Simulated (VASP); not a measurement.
These are PBE GGA, VASP's PBE PAW potentials (set 64) (plane waves; VASP) values and carry that method's errors.

VASP ran on this input.

POSCAR:
```
Co
1
    1.2621230000    -2.1288540000     0.0000000000
    1.2621230000     2.1288540000     0.0000000000
    0.0000000000     0.0000000000     4.1581130000
Co
2
Direct
  0.3333330000   0.6666670000   0.2500000000
  0.6771300000   0.3437960000   0.7500000000
```

INCAR:
```
ALGO=Normal
EDIFF=1E-6
ENCUT=400
GGA=PE
ISIF=2
ISMEAR=1
ISPIN=2
LASPH=.TRUE.
LCHARG=.FALSE.
LMAXMIX=4
LORBIT=10
LREAL=.FALSE.
LWAVE=.FALSE.
MAGMOM=2*1.8
NELM=100
NUPDOWN=1
PREC=Accurate
SIGMA=0.1
SYSTEM=Co
```

File KPOINTS:
```
Automatic mesh
0
gamma
15 15 8
```

POTCAR, in this order: Co (PBE.64 set). Program: vasp_std.

The run wrote:

OUTCAR:
```
 ion  position               nearest neighbor table
   1  0.333  0.667  0.250-   2 2.52   2 2.52   2 2.52   2 2.52   2 2.55   2 2.55
   2  0.677  0.344  0.750-   1 2.52   1 2.52   1 2.52   1 2.52   1 2.55   1 2.55
  LATTYP: Found a base centered orthorhombic cell.
 ALAT       =     2.5242460000
 B/A-ratio  =     1.6867246695
 C/A-ratio  =     1.6472693232
 Subroutine PRICEL returns:
 Original cell was already a primitive cell.
 Subroutine GETGRP returns: Found  4 space group operations
The static configuration has the point symmetry C_1 .
 The point group associated with its full space group is C_2h.
The dynamic configuration has the point symmetry C_1 .
The overall configuration has the point symmetry C_1 .
 Subroutine INISYM returns: Found  4 space group operations
 Subroutine IBZKPT returns following result:
 Found    565 irreducible k-points:

 Following reciprocal coordinates:
            Coordinates               Weight
  0.000000  0.000000  0.000000      1.000000
  0.066667  0.000000  0.000000      2.000000
  0.000000  0.066667  0.000000      2.000000
  0.133333 -0.000000  0.000000      2.000000
 -0.000000  0.133333  0.000000      2.000000
...
```

**OSZICAR**
```
       N       E                     dE             d eps       ncg     rms          rms(c)
DAV:   1     0.700064280440E+02    0.70006E+02   -0.70419E+03 34595   0.131E+03
DAV:   2    -0.137473807675E+02   -0.83754E+02   -0.77560E+02 33998   0.237E+02
DAV:   3    -0.155172119400E+02   -0.17698E+01   -0.17207E+01 40928   0.478E+01
DAV:   4    -0.155463797012E+02   -0.29168E-01   -0.29159E-01 48736   0.467E+00
DAV:   5    -0.155465637577E+02   -0.18406E-03   -0.18405E-03 41766   0.358E-01    0.167E+01
DAV:   6    -0.141252365122E+02    0.14213E+01   -0.14821E+01 35930   0.788E+01    0.696E+00
DAV:   7    -0.136224104044E+02    0.50283E+00   -0.23055E+00 36518   0.295E+01    0.187E+00
DAV:   8    -0.135962277995E+02    0.26183E-01   -0.31039E-02 49020   0.264E+00    0.883E-01
DAV:   9    -0.135892156871E+02    0.70121E-02   -0.13754E-03 47764   0.473E-01    0.370E-01
DAV:  10    -0.135881998545E+02    0.10158E-02   -0.25557E-04 45756   0.223E-01    0.126E-01
DAV:  11    -0.135878995015E+02    0.30035E-03   -0.86412E-05 46851   0.140E-01    0.342E-02
DAV:  12    -0.135879012649E+02   -0.17633E-05   -0.91731E-06 40240   0.401E-02    0.970E-03
DAV:  13    -0.135879013562E+02   -0.91369E-07   -0.69580E-07 20122   0.128E-02
   1 F= -.13587901E+02 E0= -.13587839E+02  d E =-.187821E-03  mag=     1.0000
```

### OUTCAR
```
------------------------ aborting loop because EDIFF is reached ----------------------------------------
  FORCE on cell =-STRESS in cart. coord.  units (eV):
  Direction    XX          YY          ZZ          XY          YZ          ZX
  --------------------------------------------------------------------------------------
  Total       -2.3917819     -1.5003613     -2.9329355     -0.0305040      0.0000000      0.0000000
  in kB     -171.4977048   -107.5802586   -210.2999894     -2.1872252      0.0000000      0.0000000
  external PRESSURE =    -163.1259843 kB  Pullay stress =       0.0000000 kB
  volume of cell :       22.34
      direct lattice vectors                 reciprocal lattice vectors
     1.262123000 -2.128854000  0.000000000     0.396157902 -0.234868150  0.000000000
     1.262123000  2.128854000  0.000000000     0.396157902  0.234868150  0.000000000
     0.000000000  0.000000000  4.158113000     0.000000000  0.000000000  0.240493705
 POSITION                                       TOTAL-FORCE (eV/Angst)
 -----------------------------------------------------------------------------------
      1.26212      0.70962      1.03953         0.054089      0.035677     -0.000000
      1.28853     -0.70962      3.11858        -0.054089     -0.035677      0.000000
 -----------------------------------------------------------------------------------
    total drift:                                0.000019     -0.000025     -0.000000
  FREE ENERGIE OF THE ION-ELECTRON SYSTEM (eV)
  ---------------------------------------------------
  free  energy   TOTEN  =       -13.5879013562 eV

  energy  without entropy=      -13.5877135356  energy(sigma->0) =      -13.58783875

 total charge

# of ion       s       p       d       tot
------------------------------------------
    1        0.470   0.489   7.258   8.216
    2        0.470   0.489   7.258   8.216
--------------------------------------------------
tot          0.939   0.977  14.515  16.432

 magnetization (x)

# of ion       s       p       d       tot
------------------------------------------
    1       -0.007  -0.023   0.543   0.513
    2       -0.007  -0.023   0.543   0.513
--------------------------------------------------
tot         -0.014  -0.046   1.086   1.026
```
(Selected blocks of OUTCAR.)

The compound is Co in the hcp structure. The cell is strained off its hexagonal shape and was not relaxed at this level, and atoms are displaced from their ideal sites. The run is one of a series of settings (NUPDOWN = 1 against the base run), some of them coarse on purpose. Here NUPDOWN holds the total moment at 1 μB per cell, well below that of ferromagnetic cobalt's ground state, so the energy, forces and pressure are those of a constrained state.
